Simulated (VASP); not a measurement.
# V(100) in VASP

How does V(100) behave as a surface?

Method: PBE, spin-polarised from a ferromagnetic start; plane waves and PAW (V), in VASP 6.6.1.

Report form: the programs' logs are mostly left out.

## Step 1: Set-up

The cell holds 7 atoms: 7 V. Cell: a = 3.020 Å, b = 3.020 Å, c = 27.060 Å, α = 90.0°, β = 90.0°, γ = 90.0°. Vacuum lies along c.

## Step 2: Potential and states of the slab

A static run writes the electrostatic potential without exchange and correlation (LVHAR), which is flat in the vacuum and gives the level to count from. The dipole correction cancels the field that unlike faces would set up across the vacuum.

Contents of INCAR:

```
SYSTEM = V
PREC = Normal
ENCUT = 300
EDIFF = 1E-06
NELM = 120
ISMEAR = -1
SIGMA = 0.1
LREAL = .FALSE.
ALGO = Fast
GGA = PE
NBANDS = 48
ISPIN = 2
MAGMOM = 2 2 2 2 2 2 2
LASPH = .TRUE.
LMAXMIX = 4
LORBIT = 11
LWAVE = .FALSE.
LCHARG = .TRUE.
IDIPOL = 3
LDIPOL = .TRUE.
DIPOL = 0.5 0.5 0.5
LVHAR = .TRUE.
LVACPOTAV = .TRUE.
LELF = .TRUE.
NEDOS = 1500
```

Contents of POSCAR:

```
V
1.0
    3.0200000000      0.0000000000      0.0000000000
    0.0000000000      3.0200000000      0.0000000000
    0.0000000000      0.0000000000     27.0600000000
V
7
Direct
    0.0000000000      0.0000000000      0.3325942350
    0.5000000000      0.5000000000      0.3883961567
    0.0000000000      0.0000000000      0.4441980783
    0.5000000000      0.5000000000      0.5000000000
    0.0000000000      0.0000000000      0.5558019217
    0.5000000000      0.5000000000      0.6116038433
    0.0000000000      0.0000000000      0.6674057650
```

Contents of KPOINTS:

```
Automatic mesh
0
Gamma
14 14 1
0 0 0
```

PAW data sets: V (PBE family, release 64).

Command:

```bash
$ mpirun -np 2 vasp_std
```

The job ended after 5.8 min (2 MPI ranks of Intel Xeon Platinum 8375C at 2.90GHz (Ice Lake), shared host; peak memory 0.47 GiB; 11 min of CPU time).

The magnetic state follows from one typed start and may not be the lowest. With spin, VASP writes an ELF for each channel. The data set V keeps the semicore shell frozen, which is cheaper and a little less accurate.

This step gave:

* electronic cycles: 39
* electrons: 35
* free energy (TOTEN): -59.6643 eV
* energy at zero smearing: -59.4656 eV
* Fermi energy: 0.2624 eV
* moment of the cell, from the last line of the log: 1.333 μB
* labelled metallic, from the levels on this mesh: yes
* DOS at the Fermi level: 12.21 states/eV/cell
* dipole moment: 0, 0, 0 e·Å
* vacuum levels: 3.923, 3.923 eV
* work functions of the upper and lower face: 3.661, 3.661 eV

Spin moment in the PAW sphere by atom:

```tsv
atom	spin moment in the PAW sphere (μB)
V1	0.995
V2	-0.330
V3	-0.117
V4	0.029
V5	-0.117
V6	-0.330
V7	0.995
```

The density of states has structure finer than the step of the table below, so its rows give means over 0.5 eV, whole bins alone (the curve runs from -7.60 to 7.97 eV). Peaks (eV: height): total up -2.27: 5.43, -0.63: 7.64, 0.03: 7.61, 2.33: 8.54; total down -2.15: 5.14, -0.57: 7.08, 2.46: 9.61; V s up -2.81: 0.741; V s down -2.81: 0.722; V p up -2.21: 0.578, -0.57: 0.791, 5.12: 0.417, 6.51: 0.425.

Means over bins of 0.060 eV. Density of states against energy, zero at the Fermi level; means over each step; 7 of 8 lines; values in states/eV/cell:

```tsv
energy (eV)	total up	total down	V s up	V s down	V p up	V p down	V d up
-7.0	2.0e-4	2.0e-4	1.7e-4	1.7e-4	0	0	0
-6.5	0.0171	0.0202	0.0143	0.0170	3.8e-4	5.1e-4	0
-6.0	0.139	0.144	0.114	0.118	0.00666	0.00738	1.1e-4
-5.5	0.249	0.246	0.191	0.188	0.0219	0.0229	0.00241
-5.0	0.361	0.362	0.257	0.259	0.0437	0.0460	0.00853
-4.5	0.467	0.436	0.303	0.285	0.0739	0.0715	0.0233
-4.0	0.708	0.691	0.406	0.398	0.130	0.131	0.0669
-3.5	0.964	0.973	0.453	0.456	0.181	0.184	0.204
-3.0	2.25	2.19	0.675	0.650	0.297	0.291	1.03
-2.5	4.23	3.69	0.688	0.622	0.444	0.410	2.64
-2.0	4.55	4.58	0.431	0.495	0.483	0.508	3.17
-1.5	4.91	4.10	0.132	0.154	0.477	0.427	3.88
-1.0	7.01	6.67	0.0631	0.0598	0.654	0.657	5.80
-0.5	7.21	6.94	0.0815	0.0873	0.756	0.863	5.82
0.0	7.03	4.95	0.0770	0.0686	0.643	0.646	5.79
0.5	4.46	4.68	0.0531	0.0496	0.421	0.394	3.52
1.0	4.34	4.73	0.0558	0.0478	0.382	0.307	3.44
1.5	5.11	6.00	0.0508	0.0537	0.314	0.278	4.38
2.0	7.59	9.08	0.0548	0.0655	0.233	0.268	6.99
2.5	8.09	8.96	0.0605	0.0615	0.176	0.192	7.54
3.0	5.35	5.38	0.0866	0.0801	0.229	0.238	4.69
3.5	2.99	2.74	0.0885	0.0716	0.201	0.191	2.24
4.0	2.23	1.86	0.114	0.0832	0.293	0.236	1.16
4.5	2.02	1.95	0.0949	0.104	0.313	0.306	0.852
5.0	2.00	1.87	0.0958	0.0962	0.372	0.330	0.753
5.5	1.71	1.68	0.0668	0.0756	0.337	0.354	0.566
6.0	1.72	1.26	0.0811	0.0610	0.336	0.264	0.461
6.5	1.89	1.58	0.0779	0.0628	0.397	0.349	0.463
7.0	1.27	1.12	0.0445	0.0383	0.256	0.241	0.302
7.5	1.14	1.18	0.0504	0.0486	0.261	0.229	0.249
```

The planar average of the electrostatic potential oscillates, so the rows of the table below give means over windows of 1.47 Å about each position, cut where the curve ends. Its maxima inside the range that stand out by 2 % of the span (Å: eV): 9.8: -5.00, 11.3: -5.04, 12.7: -5.02, 14.3: -5.02, 15.8: -5.04, 17.3: -5.00. Its minima: 9.0: -7.15, 10.5: -6.98, 12.1: -6.96, 13.5: -6.93, 15.0: -6.96, 16.6: -6.98, 18.0: -7.15.

Zero at the Fermi level. Planar average of the electrostatic potential against height; means over each step:

```tsv
height (Å)	planar average of the electrostatic potential (eV)
0.73	3.66
2.21	3.66
3.68	3.66
5.15	3.65
6.62	3.38
8.09	-1.12
9.55	-6.03
11.03	-5.98
12.50	-5.96
13.97	-5.94
15.44	-5.98
16.91	-5.98
18.38	-4.64
19.85	2.68
21.32	3.62
22.79	3.66
24.26	3.66
25.73	3.66
```

Density of states in the PAW spheres, an atom over height of the layer and energy from the Fermi level.

Ten even steps from '0' (0.00 states/eV) to '9' (2.07 states/eV), each cell a mean:
```
9444449
9668669
8799978
8899988
7878787
5644465
5654565
4655564
2444442
1222221
0111110
0000000
0000000
0000000
0000000
0000000
0000000
0000000
0000000
0000000
0000000
0000000
```
Columns: height of the layer (Å) from 9 to 18.1; rows upwards: energy from the Fermi level (eV) from -7.9 to 0.5.

Force by atom:

```tsv
atom	x (eV/Å)	y (eV/Å)	z (eV/Å)	size
V1	0.00	0.00	1.13	1.13
V2	0.00	0.00	-0.58	0.58
V3	0.00	0.00	-0.23	0.23
V4	0.00	0.00	0.00	0.00
V5	0.00	0.00	0.23	0.23
V6	0.00	0.00	0.58	0.58
V7	0.00	0.00	-1.13	1.13
```

Spin density in the ca plane at fractional y = 0.000, with atoms of V within 0.2 Å of it.

Values in e/Å³, 5 rows by 16 columns, each cell a mean:
```
 0.01  0.21  0.33  0.02 -0.02 -0.03  0.00 -0.02 -0.03  0.00  0.16  0.37  0.04  0.00  0.00  0.00
 0.01  0.04  0.04  0.00 -0.01  0.00  0.00  0.00  0.00 -0.01  0.02  0.05  0.02  0.00  0.00  0.00
 0.01  0.02  0.01 -0.01  0.00  0.00  0.00  0.00  0.00 -0.01  0.00  0.02  0.01  0.00  0.00  0.00
 0.01  0.07  0.09  0.00 -0.01 -0.01  0.00  0.00 -0.01 -0.01  0.05  0.11  0.02  0.00  0.00  0.00
 0.01  0.27  0.45  0.02 -0.02 -0.05  0.00 -0.02 -0.04  0.00  0.21  0.49  0.04  0.00  0.00  0.00
```
Columns run along c (16.0 Å, from fractional 0.26 to 0.85 of the cell), rows up along a (3.0 Å). Atoms in or near the plane, at fractional coordinates: V at (0.33, 0.00), V at (0.44, 0.00), V at (0.56, 0.00), V at (0.67, 0.00).

Valence density in the ca plane at fractional y = 0.000, with atoms of V within 0.2 Å of it. It is the smooth field of the valence electrons, not physical close to the nuclei.

Ten even steps from '0' (0.0 e/Å³) to '9' (2.1 e/Å³), each cell a mean:
```
00014873111136751111258621111477400000000000
00001331111112321111123211111233100000000000
00000111111111111111111111111111000000000000
00000011111111111111111111111110000000000000
00000011111111111111111111111110000000000000
00001111111111111111111111111111000000000000
00003552111124531111145421111355200000000000
00015984111138951111269721111499510000000000
```
Columns run along c (16.0 Å, from fractional 0.26 to 0.85 of the cell), rows up along a (3.0 Å). Atoms in or near the plane, at fractional coordinates: V at (0.33, 0.00), V at (0.44, 0.00), V at (0.56, 0.00), V at (0.67, 0.00).

ELF of up spins in the ca plane at fractional y = 0.000, with atoms of V within 0.2 Å of it. It is the smooth field of the valence electrons, not physical close to the nuclei.

Ten even steps from '0' (0.00) to '9' (0.56), each cell a mean:
```
11110001487200002684100014872000011111000000
22221013798521025897310136985211122221000000
34433356898864358999743478888643334321100000
45555789878998799989987899789986555432100000
34444568888975579999865689888764444432100000
23222125799641136998521257986321223321000000
22110002587310013795200025973100111211000000
11100000476200001573000003862000011111000000
```
Columns run along c (16.0 Å, from fractional 0.26 to 0.85 of the cell), rows up along a (3.0 Å). Atoms in or near the plane, at fractional coordinates: V at (0.33, 0.00), V at (0.44, 0.00), V at (0.56, 0.00), V at (0.67, 0.00).

Only the dipole across the slab is computed (IDIPOL = 3); zeros along the plane are no results.

The map of layer states is cut here 0.5 eV above the Fermi level, so it leaves out the states above that.

The vacuum level lies 3.66 eV above the Fermi level at the upper face; both faces agree, as the slab has next to no dipole.

The program found no field-free point at its default tolerance, but its printed level agrees with the flat part of the planar average.

On this mesh the fine structure of the density of states is sampling noise, and high empty states may be cut by the number of bands.

## Step 3: Putting the energies together

This step: slab, PBE; plane waves and PAW (VASP 6.6.1).

No new run; the numbers come from the runs before.

## Step 4: Slab, other settings: ALGO = "Normal"

This step: PBE, spin-polarised from a ferromagnetic start; plane waves and PAW (V) (VASP 6.6.1).

The run is repeated with some settings moved, to see what they change.

Contents of INCAR:

```
SYSTEM = V
PREC = Normal
ENCUT = 300
EDIFF = 1E-06
NELM = 120
ISMEAR = -1
SIGMA = 0.1
LREAL = .FALSE.
ALGO = Normal
GGA = PE
NBANDS = 37
ISPIN = 2
MAGMOM = 2 2 2 2 2 2 2
LASPH = .TRUE.
LMAXMIX = 4
LORBIT = 11
LWAVE = .FALSE.
LCHARG = .FALSE.
KPAR = 2
IDIPOL = 3
LDIPOL = .TRUE.
DIPOL = 0.5 0.5 0.5
LVHAR = .TRUE.
LVACPOTAV = .TRUE.
KSPACING = 0.3
```

POSCAR is that of step 2.

KPOINTS is that of step 2.

Command:

```bash
$ mpirun -np 2 vasp_std
```

Run time: 6.1 min. Hardware: 2 MPI ranks; peak memory 0.61 GiB.

ALGO acts on the way to self-consistency or on speed; a fully converged result doesn't depend on them, though slow mixing can meet EDIFF with the stress still off.

This step gave:

- electronic cycles: 47
- Fermi energy: 0.2613 eV
- moment of the cell, from the last line of the log: 1.331 μB
- vacuum levels: 3.924, 3.924 eV
- work functions of the upper and lower face: 3.663, 3.663 eV

Force by atom:

```tsv
atom	x (eV/Å)	y (eV/Å)	z (eV/Å)	size
V1	0.00	0.00	1.13	1.13
V2	0.00	0.00	-0.58	0.58
V3	0.00	0.00	-0.23	0.23
V4	0.00	0.00	0.00	0.00
V5	0.00	0.00	0.23	0.23
V6	0.00	0.00	0.58	0.58
V7	0.00	0.00	-1.13	1.13
```

Settings moved on purpose: ALGO = Normal.

Against the run that it repeats, NBANDS also differs.

The two runs compared:

```tsv
quantity	this run	the run it repeats	difference
energy at zero smearing (eV)	-59.466	-59.466	-1.4e-5
free energy (TOTEN) (eV)	-59.664	-59.664	-6.5e-6
Fermi energy (eV)	0.2613	0.2624	-0.00110
moment of the cell, from the last line of the log (μB)	1.3306	1.3331	-0.00250
electronic cycles	47	39	8
```

The energy stays within 0.1 meV an atom.

## Step 5: Results

```
work function of the slab : 3.66 eV
```

The work function is 3.66 eV at both faces. The largest moment is 0.99 μB. No atom was relaxed. The cell in the plane was kept as given and was not relaxed here.

[Lines on the potential files, build, host, timing and source positions are cut from VASP's logs without a mark.]

[Logs are printed without paths, hosts, clocks, repeated set-up lines and the standing remarks that a program may print on its own settings, such as how far it seeks lower states.]

[Hosts, paths, dates, database ids (printed as entryN), source tags and the programs' standing remarks are cut or masked in the printed files.]

[In band tables of VASP the shares of atoms and orbitals are scaled to a sum of 1 inside the atoms' spheres.]

[Runs that stopped without an error message from VASP are left out.]
